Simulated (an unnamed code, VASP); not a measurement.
# In2Se: VASP beside the unnamed code

Aim: how closely do two programs agree when they are given the same cell, functional and k mesh? The cell is generated by rule, not measured, and may not be a known phase. The cell is taken from a series of runs on this material, whose earlier steps may have relaxed, scaled, displaced or heated it; both programs get it as it stands.

Program: the unnamed code. Level of theory: plane waves, with VASP 6.6.1 beside it; PBEsol. Results are calculated unless marked as measured.

The structure was built from a prototype and need not be the compound's stable phase.

## (1) The structure

The structure is orthorhombic, space group Aem2 (No. 39). Conventional cell: a = 6.628 Å, b = 9.374 Å, c = 9.374 Å, α = 90.00°, β = 90.00°, γ = 90.00°. Se has 4 In at 2.83 to 2.91 Å nearest. Nearest to In lie 2 Se at 2.83 to 2.91 Å. Nearest to In lie 2 Se at 2.87 Å. Farther neighbours and most contacts between anions are not listed.

## (2) VASP: single point, PBEsol, pair 1

With cell and atoms fixed, the geometry can't cause a difference; cores, projectors, grids and the points listed under the comparison can.

Lines of VASP's logs that name or quote its potential files are left out.

Contents of INCAR:

```
SYSTEM = In2Se
PREC = Accurate
ENCUT = 500
EDIFF = 1E-06
NELM = 120
ISMEAR = 1
SIGMA = 0.2
LREAL = .FALSE.
ALGO = Normal
GGA = PS
NBANDS = 39
LORBIT = 11
LWAVE = .FALSE.
LCHARG = .FALSE.
ISIF = 2
LASPH = .TRUE.
GGA_COMPAT = .FALSE.
KPAR = 2
```

Contents of POSCAR:

```
In2Se
1.0
    6.6284302234      0.0000000000      0.0000000000
    0.0000000000      6.6284302234      0.0000000000
    0.0000000000      0.0000000000      6.6284302234
Se In
2 4
Direct
    0.9957328854      0.0000000000      0.9957328854
    0.4957328854      0.5000000000      0.4957328854
    0.2512632042      0.2495915175      0.2512632042
    0.7516716867      0.7500000000      0.2516716867
    0.7512632042      0.2504084825      0.7512632042
    0.2516716867      0.7500000000      0.7516716867
```

Contents of KPOINTS:

```
Automatic mesh
0
Gamma
6 6 6
0 0 0
```

The projector-augmented-wave data sets are Se and In_d (PBE family, release 64).

Command:

```console
> mpirun -np 2 vasp_std
```

Numbers of over 12 decimals in the logs are rounded to 6 here.

Output:

```text
[banner, memory and clock lines left out]
running    2 mpi-ranks, on    1 nodes
 distrk:  each k-point on    1 cores,    2 groups
 distr:  one band on    1 cores,    1 groups

 POSCAR found type information on POSCAR SeIn
 POSCAR found :  2 types and       6 ions
|                                                                             |
|               ----> ADVICE to this user running VASP <----                  |
|                                                                             |
|     You enforced a specific xc type in the INCAR file but a different       |
|     [... a line on the potential file left out ...]
|     I HOPE YOU KNOW WHAT YOU ARE DOING!                                     |
|                                                                             |

 LDA part: xc-table for (Slater+PW92), standard interpolation
 POSCAR, INCAR and KPOINTS ok, starting setup
 FFT: planning ... GRIDC
 FFT: planning ... GRID_SOFT
 FFT: planning ... GRID
 WAVECAR not read
 entering main loop
       N       E                     dE             d eps       ncg     rms          rms(c)
DAV:   1     0.562553698377E+03    0.56255E+03   -0.27676E+04  4056   0.160E+03
DAV:   2     0.512965727841E+02   -0.51126E+03   -0.49865E+03  4098   0.411E+02
DAV:   3    -0.145309177843E+02   -0.65827E+02   -0.62160E+02  5177   0.165E+02
DAV:   4    -0.184581240104E+02   -0.39272E+01   -0.38939E+01  4521   0.431E+01
DAV:   5    -0.186494066021E+02   -0.19128E+00   -0.19109E+00  5569   0.851E+00    0.634E+00
DAV:   6    -0.167134357804E+02    0.19360E+01   -0.33643E+00  4984   0.133E+01    0.301E+00
DAV:   7    -0.167941684563E+02   -0.80733E-01   -0.18195E+00  5456   0.441E+00    0.191E+00
DAV:   8    -0.167823809689E+02    0.11787E-01   -0.44777E-01  5428   0.306E+00    0.119E+00
DAV:   9    -0.167660757362E+02    0.16305E-01   -0.29908E-01  4870   0.280E+00    0.870E-01
DAV:  10    -0.167383402770E+02    0.27735E-01   -0.68508E-02  5579   0.149E+00    0.172E-01
DAV:  11    -0.167421423346E+02   -0.38021E-02   -0.19841E-02  5023   0.431E-01    0.230E-01
DAV:  12    -0.167391640623E+02    0.29783E-02   -0.71011E-03  5109   0.366E-01    0.343E-02
DAV:  13    -0.167393198260E+02   -0.15576E-03   -0.15896E-03  4659   0.142E-01    0.390E-02
DAV:  14    -0.167393190241E+02    0.80188E-06   -0.65214E-05  6094   0.364E-02    0.352E-02
DAV:  15    -0.167393160386E+02    0.29856E-05   -0.72273E-06  4292   0.974E-03    0.363E-02
DAV:  16    -0.167393181639E+02   -0.21254E-05   -0.15737E-05  4571   0.189E-02    0.241E-02
DAV:  17    -0.167393174029E+02    0.76104E-06   -0.76340E-06  3874   0.162E-02
   1 F= -.16739317E+02 E0= -.16746095E+02  d E =0.203317E-01
```

OUTCAR, selected parts (step 2):

```text
ion  position               nearest neighbor table
   1  0.996  0.000  0.996-   5 2.83   4 2.87   6 2.87   3 2.91
   2  0.496  0.500  0.496-   3 2.83   4 2.87   6 2.87   5 2.91
   3  0.251  0.250  0.251-   2 2.83   1 2.91
   4  0.752  0.750  0.252-   1 2.87   2 2.87
   5  0.751  0.250  0.751-   1 2.83   2 2.91
   6  0.252  0.750  0.752-   1 2.87   2 2.87

  LATTYP: Found a simple cubic cell.
 ALAT       =     6.6284302234

 Subroutine GETGRP returns: Found  4 space group operations
 (whereof  2 operations were pure point group operations)

The static configuration has the point symmetry C_1h.
 The point group associated with its full space group is C_2v.

 Found     52 irreducible k-points:

   k-points           NKPTS =     52   k-points in BZ     NKDIM =     52   number of bands    NBANDS=     39

   dimension x,y,z NGX =    48 NGY =   48 NGZ =   48
   dimension x,y,z NGXF=    96 NGYF=   96 NGZF=   96

   ENCUT  =  500.0 eV  36.75 Ry    6.06 a.u.  12.09 12.09 12.09*2*pi/ulx,y,z

   NELECT =      64.0000    total number of electrons

 k-points in reciprocal lattice and weights: Automatic mesh
   0.00000000  0.00000000  0.00000000       0.005
   0.16666667  0.00000000  0.00000000       0.019
   0.00000000  0.16666667  0.00000000       0.009
   0.33333333  0.00000000  0.00000000       0.019
   0.00000000  0.33333333  0.00000000       0.009
   0.50000000  0.00000000  0.00000000       0.009
   0.00000000  0.50000000  0.00000000       0.005
   0.16666667  0.16666667  0.00000000       0.037
   0.16666667  0.00000000  0.16666667       0.009
[...]
0.50000000  0.33333333  0.50000000       0.009
   0.50000000  0.50000000  0.50000000       0.005

 average (electrostatic) potential at core
       1 -56.1758       2 -56.1758       3 -99.5218       4 -99.5261       5 -99.5218
       6 -99.5261

 E-fermi :   1.4782

 k-point     1 :       0.0000    0.0000    0.0000
  band No.  band energies     occupation
    ...
     27      -1.3472      2.00000
     28      -1.3445      2.00000
     29      -1.3427      2.00000
     30       1.1605      2.04722
     31       1.1708      2.05197
     32       1.6230      0.06392
     33       1.6292      0.04466
     34       1.6397      0.01607
     35       3.5555     -0.00000
     36       3.5556     -0.00000
    ...

 k-point     2 :       0.1667    0.0000    0.0000
  band No.  band energies     occupation
    ...
     29      -1.0584      2.00000
     30       1.2574      2.06565
     31       1.3167      1.98395
     32       1.4867      0.92811
     33       1.5255      0.61169
     34       1.5477      0.44920
     35       3.2174     -0.00000
     36       3.5994     -0.00000
     37       3.6000     -0.00000
     38       4.3609     -0.00000
    ...

 k-point     3 :       0.0000    0.1667    0.0000
  band No.  band energies     occupation
    ...
     28      -1.3520      2.00000
     29      -1.0578      2.00000
     30       1.2474      2.06922
     31       1.3389      1.91742
     32       1.4572      1.17681
     33       1.5419      0.48962
     34       1.5486      0.44328
     35       3.2176     -0.00000
     36       3.5996     -0.00000
     37       3.5999     -0.00000
    ...

  Total       -0.0235537     -0.0360822     -0.0235537      0.0000000      0.0000000      0.0354689
  in kB       -0.1295798     -0.1985048     -0.1295798      0.0000000      0.0000000      0.1951311
  external PRESSURE =      -0.1525548 kB  Pullay stress =       0.0000000 kB

  energy-cutoff  :      500.00
  volume of cell :      291.23
      direct lattice vectors                 reciprocal lattice vectors
     6.628430223  0.000000000  0.000000000     0.150865283  0.000000000  0.000000000
     0.000000000  6.628430223  0.000000000     0.000000000  0.150865283  0.000000000
     0.000000000  0.000000000  6.628430223     0.000000000  0.000000000  0.150865283

 POSITION                                       TOTAL-FORCE (eV/Angst)
 -----------------------------------------------------------------------------------
      6.60015      0.00000      6.60015        -0.104150     -0.007888     -0.104150
      3.28593      3.31422      3.28593        -0.104150      0.007888     -0.104150
      1.66548      1.65440      1.66548         0.043937     -0.018130      0.043937
      4.98240      4.97132      1.66819         0.060213      0.000000      0.060213
      4.97970      1.65982      4.97970         0.043937      0.018130      0.043937
      1.66819      4.97132      4.98240         0.060213      0.000000      0.060213
 -----------------------------------------------------------------------------------
    total drift:                                0.000948      0.000000      0.000954

  FREE ENERGIE OF THE ION-ELECTRON SYSTEM (eV)
  ---------------------------------------------------
  free  energy   TOTEN  =       -16.7393174029 eV

  energy  without entropy=      -16.7596491365  energy(sigma->0) =      -16.74609465

 total charge
# of ion       s       p       d       tot
------------------------------------------
    1        1.492   2.280   0.019   3.790
    2        1.492   2.280   0.019   3.790
    3        1.130   0.266   9.852  11.249
    4        1.131   0.265   9.852  11.248
    5        1.130   0.266   9.852  11.249
    6        1.131   0.265   9.852  11.248
--------------------------------------------------
tot          7.505   5.622  39.447  52.574

[... 3 further parts left out ...]
```

The run ends at a pressure of -0.02 GPa, with forces up to 0.15 eV/Å.

## (3) the unnamed code: single point, PBEsol, pair 1

The unnamed code runs on its default PAW (the set named soft_2) files.

The same cell, functional, mesh and smearing now go to the unnamed code, which takes its cutoff from its data sets.

Contents of input.yaml:

```yaml
crystal:
  lattice:
    - [6.6284302234, 0.0, 0.0]
    - [0.0, 6.6284302234, 0.0]
    - [0.0, 0.0, 6.6284302234]
  atoms:
    - { symbol: Se, position: [-0.0042671146, 0.0, -0.0042671146] }
    - { symbol: Se, position: [0.4957328854, 0.5, 0.4957328854] }
    - { symbol: In, position: [0.2512632042, 0.2495915175, 0.2512632042] }
    - { symbol: In, position: [0.7516716867, 0.75, 0.2516716867] }
    - { symbol: In, position: [0.7512632042, 0.2504084825, 0.7512632042] }
    - { symbol: In, position: [0.2516716867, 0.75, 0.7516716867] }
kpoints:
  mp_grid: { grid: [6, 6, 6] }
hamiltonian:
  xc: pbesol
scf:
  occupations: { method: methfessel_paxton, width: 0.2 }
output:
  forces: true
  stress: true
  eigenvalues: true
```

Command:

```console
> dft run input.yaml --threads 8 --pin off --max-ram 14336MiB --backend cpu --events-out ev --progress --plain --runs-dir out
```

Output:

```text
Engine: dft, aarch64-unknown-linux-gnu
Pseudopotentials: kind: paw
Pseudopotential: Se, paw, valence charge 16, recommended cutoff 420 eV (normal), Se.paw
Pseudopotential: In, paw, valence charge 13, recommended cutoff 420 eV (normal), In.paw
Functional definition: PBEsol
  exchange = pbesol_x
  correlation = pbesol_c
Crystal: 6 atoms, lattice volume = 291.227 Å³
Basis set: ecut = 420 eV, 5695 PW (Γ), exchange–correlation on 90×90×90 points (8 copies of the dense FFT grid, shifted against one another)
Bands: 51, of which v1, the nominal top of the filled ones, is band 42 counted from 1 (41 counted from 0)
Symmetry: 4 space group operations
Space group: Aem2 (ITA 39), of the structure as read, at distance tolerance 6.6e-5 Å
k-points: 52 of 216 (time reversal used)
Non-local potential: Se, projectors of the file, l = 0: 2, l = 1: 2, l = 2: 3, l = 3: 1
Non-local potential: In, projectors of the file, l = 0: 2, l = 1: 2, l = 2: 2, l = 3: 2
PAW form: soft (Blöchl's): semilocal exchange-correlation on the pseudo side does not see the compensation charge
PAW frozen core: Se, regenerated for the run's functional, and the local potential with it (the file was generated under x = pbe(κ = 0.804, μ = 0.219515), c = pbe(β = 0.066725))
PAW frozen core: In, regenerated for the run's functional, and the local potential with it (the file was generated under x = pbe(κ = 0.804, μ = 0.219515), c = pbe(β = 0.066725))
PAW one-centre angular grid: Se, 590 points (default); XC on 64 Gauss nodes
PAW one-centre angular grid: In, 590 points (default); XC on 64 Gauss nodes
Initial density: superposition of atomic densities (neutral atoms: chi_scale 0, normalization atom), corrected by the library's trained network
Initial wavefunctions: pseudopotential atomic-orbital guess
Functional: x = pbesol(κ = 0.804, μ = 0.123457), c = pbesol(β = 0.046)
SCF iter   1: F=—  HF=-32947.157424 eV  |F-HF|=—  |Δ(HF+E_count)|=         —  Δρ=5.13e-3  dr2=2.20e-1  ethr=1.77e-3  ⟨swp⟩=7.1  Hψ=9560  notcnv=0
preconditioner: auto → LDOS  [metal: Δε(μ)=0.031 eV  Ē_g=12.760 eV  σ=0.200 eV  W_gap=0.13  n_scr=56 (ndim 8)  ℏωp=17.4 eV  f_vac=0.169  D(μ)=4.13/eV (n_scr^D=18)  β→1.0]
SCF iter   2: F=—  HF=-32947.131435 eV  |F-HF|=—  |Δ(HF+E_count)|=   2.60e-2  S|Δr|=    0.00e0  Δρ=1.34e-3  dr2=8.43e-3  ethr=2.62e-4  ⟨swp⟩=2.0  Hψ=3309  notcnv=0
SCF iter   3: F=—  HF=-32947.132971 eV  |F-HF|=—  |Δ(HF+E_count)|=   1.54e-3  S|Δr|=    0.00e0  Δρ=9.17e-4  dr2=2.80e-3  ethr=1.00e-5  ⟨swp⟩=2.0  Hψ=4204  notcnv=0
SCF iter   4: F=—  HF=-32947.132210 eV  |F-HF|=—  |Δ(HF+E_count)|=   7.60e-4  S|Δr|=    0.00e0  Δρ=2.82e-4  dr2=3.11e-4  ethr=3.33e-6  ⟨swp⟩=2.0  Hψ=4204  notcnv=0
SCF iter   5: F=—  HF=-32947.132158 eV  |F-HF|=—  |Δ(HF+E_count)|=   5.19e-5  S|Δr|=    0.00e0  Δρ=7.07e-5  dr2=1.55e-5  ethr=3.70e-7  ⟨swp⟩=2.0  Hψ=4195  notcnv=0
SCF iter   6: F=—  HF=-32947.132121 eV  |F-HF|=—  |Δ(HF+E_count)|=   3.71e-5  S|Δr|=    0.00e0  Δρ=2.04e-5  dr2=1.04e-6  ethr=1.84e-8  ⟨swp⟩=2.0  Hψ=4207  notcnv=0
SCF iter   7: F=-32947.132122 eV  HF=-32947.132122 eV  |F-HF|=2.52e-9  |Δ(HF+E_count)|=   8.81e-7  S|Δr|=    0.00e0  Δρ=3.88e-6  dr2=5.07e-8  ethr=1.19e-10  ⟨swp⟩=11.2  Hψ=12137  notcnv=0
SCF 1 converged in 7 iterations: F = -32947.132122 eV  dr2 = 5.07e-8
  greatest PAW one-centre occupation: 1.000 electrons in one spin orbital (limit 2), on the Se atom at site 1 (counted from 0), in its partial waves of l = 2
SCF converged after 7 iterations
Stability not checked: this state was not tested for a lower state beside it, because cold or Methfessel-Paxton smearing, or corrected tetrahedra, fill the levels in a way that the test cannot read (fill_not_monotonic; see scf.lower_state_search)
Free energy (F): -32947.132122 eV
Harris-Foulkes:  -32947.132122 eV  (|F-HF|=2.52e-9)
Internal energy: -32947.152534 eV  (E = F + TS)
E sigma→0 (E₀):  -32947.137225 eV
Entropy (-TS):   0.020412 eV (3.402 meV/atom)
Fermi energy:    3.253399 eV
Step filling:    the computed levels leave a gap of 0.0055 eV = 0.0 smearing widths at the electron count; against every level under it full and every level over it empty, smearing changes F+E_penalty+E_count by +12.280 meV and its σ→0 estimate by +7.177 meV
--- Per-component energies (eV) ---
  E_band       = -1351.155427
  E_kinetic    = 1192.213235
  E_local      = -12908.543886  (includes V_loc(G=0)·N_el)
  E_nonlocal   = 283.532014
  E_hartree    = 5707.507040
  E_xc         = -1058.551990
  E_vxc        = -590.712090  (∫ρ·V_xc dr)
  E_paw        = -20051.414097  (= ΣΔE_a)
  E_vpaw       = -742.653831  (= ΣTr[D̂ρ^β])
  E_aug_tail   = -0.001077  (compensation charges beyond the density's cutoff)
  E_ewald      = -6114.854284
  E_core_change = 2.960511  (= ΣΔE_core)
  E_smearing   = 0.020412  (= −TS)
  E_closure    = -0.000000  (closes the sum)
  Σ components = -32947.132122   (vs F -32947.132122, Δ=0.00e0)
--- Forces (eV/Å), atoms counted from 1 ---
  atom   1  Se    -0.10615860    -0.00791726    -0.10615860
  atom   2  Se    -0.10615860     0.00791726    -0.10615860
  atom   3  In     0.04554777    -0.01706855     0.04554777
  atom   4  In     0.06068051     0.00000000     0.06068051
  atom   5  In     0.04554777     0.01706855     0.04554777
  atom   6  In     0.06068051    -0.00000000     0.06068051
  max |Σ_I F_I| component: 1.39e-4 eV/Å
--- Stress (GPa, compression-positive) ---
        0.007194       0.000000       0.018955
        0.000000      -0.000135       0.000000
        0.018955       0.000000       0.007194
  P = ⅓ Tr σ = 0.0048 GPa (0.048 kbar)
--- Band table (eV; the first three rows and the last of 52) ---
  k-point 0: bands = [... 38 lower, 0.4330, 2.9369, 2.9474, 3.3976, 3.4039, 3.4145, 5.3325, 5.3326, ... 5 higher]
  k-point 1: bands = [... 38 lower, 0.7167, 3.0337, 3.0924, 3.2618, 3.3002, 3.3229, 4.9943, 5.3762, ... 5 higher]
  k-point 2: bands = [... 38 lower, 1.3288, 2.7021, 3.1341, 3.1449, 3.3361, 3.6961, 4.3638, 5.2784, ... 5 higher]
  k-point 51: bands = [... 38 lower, 0.3437, 3.2792, 3.2796, 3.2813, 3.7704, 3.7750, 3.7763, 5.7306, ... 5 higher]
```

It took 6.4 s on 8 threads of Arm Neoverse V2, shared host; peak memory 1.1 GiB.

In the SCF lines HF is the Harris–Foulkes energy and dr2 the Hartree energy of the density residual, in eV; the loop may stop once dr2 is under the threshold and the program's other checks hold. Hψ counts applications of the Hamiltonian.

The run ends at a pressure of 0.00 GPa, with forces up to 0.15 eV/Å.

## (4) Comparison

Known differences besides the potentials themselves: the data sets hold 84 valence electrons in the unnamed code (on its default PAW (the set named soft_2) files) and 64 in VASP; the cutoff is 420 eV in the unnamed code and 500 eV in VASP; the unnamed code makes its cores anew for this functional, VASP keeps those of its PBE data sets. Total energies have different zeros and are not compared.

Compared:

```
      quantity  unnamed  VASP  difference
pressure (GPa)    0.00  -0.02       +0.02
```

Forces (eV/Å; atoms numbered as in POSCAR):

```
atom         unnamed x, y, z            VASP x, y, z
 Se1  -0.106, -0.008, -0.106  -0.104, -0.008, -0.104
 Se2   -0.106, 0.008, -0.106   -0.104, 0.008, -0.104
 In3    0.046, -0.017, 0.046    0.044, -0.018, 0.044
 In4     0.061, 0.000, 0.061     0.060, 0.000, 0.060
 In5     0.046, 0.017, 0.046     0.044, 0.018, 0.044
 In6     0.061, 0.000, 0.061     0.060, 0.000, 0.060
```

The forces differ by 1.3 meV/Å r.m.s., which is 2.1 % of the r.m.s. force of 0.061 eV/Å (both taken over all components).

## (5) the unnamed code: single point, PBEsol, pair 2

A single point takes one fixed geometry, so differences don't come from the geometry; what else differs is listed under the comparison.

The cell is taken from a series of runs on this material, whose earlier steps may have relaxed, scaled, displaced or heated it; both programs get it as it stands.

input.yaml, the sections that differ from step 3:

```yaml
crystal:
  lattice:
    - [6.6284302234, 0.0, 0.0]
    - [0.0, 6.6284302234, 0.0]
    - [0.0, 0.0, 6.6284302234]
  atoms:
    - { symbol: Se, position: [-0.0085342292, 0.0, -0.0085342292] }
    - { symbol: Se, position: [0.4914657708, 0.5, 0.4914657708] }
    - { symbol: In, position: [0.2525264084, 0.249183035, 0.2525264084] }
    - { symbol: In, position: [0.7533433734, 0.75, 0.2533433734] }
    - { symbol: In, position: [0.7525264084, 0.250816965, 0.7525264084] }
    - { symbol: In, position: [0.2533433734, 0.75, 0.7533433734] }
# kpoints, hamiltonian, scf, output: as in step 3
```

Output:

```text
[...]
Crystal: 6 atoms, lattice volume = 291.227 Å³
Basis set: ecut = 420 eV, 5695 PW (Γ), exchange–correlation on 90×90×90 points (8 copies of the dense FFT grid, shifted against one another)
Bands: 51, of which v1, the nominal top of the filled ones, is band 42 counted from 1 (41 counted from 0)
Symmetry: 4 space group operations
[...]
k-points: 52 of 216 (time reversal used)
[...]
k-point 0: bands = [... 38 lower, 0.4495, 2.8933, 2.9311, 3.3929, 3.4176, 3.4560, 5.3300, 5.3306, ... 5 higher]
  k-point 1: bands = [... 38 lower, 0.7249, 2.9882, 3.0384, 3.2958, 3.2976, 3.3827, 4.9925, 5.3728, ... 5 higher]
  k-point 2: bands = [... 38 lower, 1.3320, 2.6862, 3.1036, 3.1401, 3.3631, 3.7131, 4.3638, 5.2612, ... 5 higher]
  k-point 51: bands = [... 38 lower, 0.3463, 3.2610, 3.2625, 3.2686, 3.7742, 3.7918, 3.7967, 5.7304, ... 5 higher]
[key lines of the parts left out:]
SCF converged after 7 iterations
Free energy (F): -32947.155098 eV
Fermi energy:    3.258920 eV
P = ⅓ Tr σ = 0.0198 GPa (0.198 kbar)
```

It took 6.8 s on 8 threads of Arm Neoverse V2, shared host; peak memory 1.1 GiB.

The run ends at a pressure of 0.02 GPa, with forces up to 0.27 eV/Å.

(Part 1 of 2 ends here.)

[Lines on the potential files, build, host, timing and source positions are cut from VASP's logs without a mark.]

[Logs are printed without paths, hosts, clocks, repeated set-up lines and the standing remarks that a program may print on its own settings, such as how far it seeks lower states.]

[Hosts, paths, dates, database ids (printed as entryN), source tags and the programs' standing remarks are cut or masked in the printed files.]

[VASP runs that did not converge can be left out without a line of their own.]
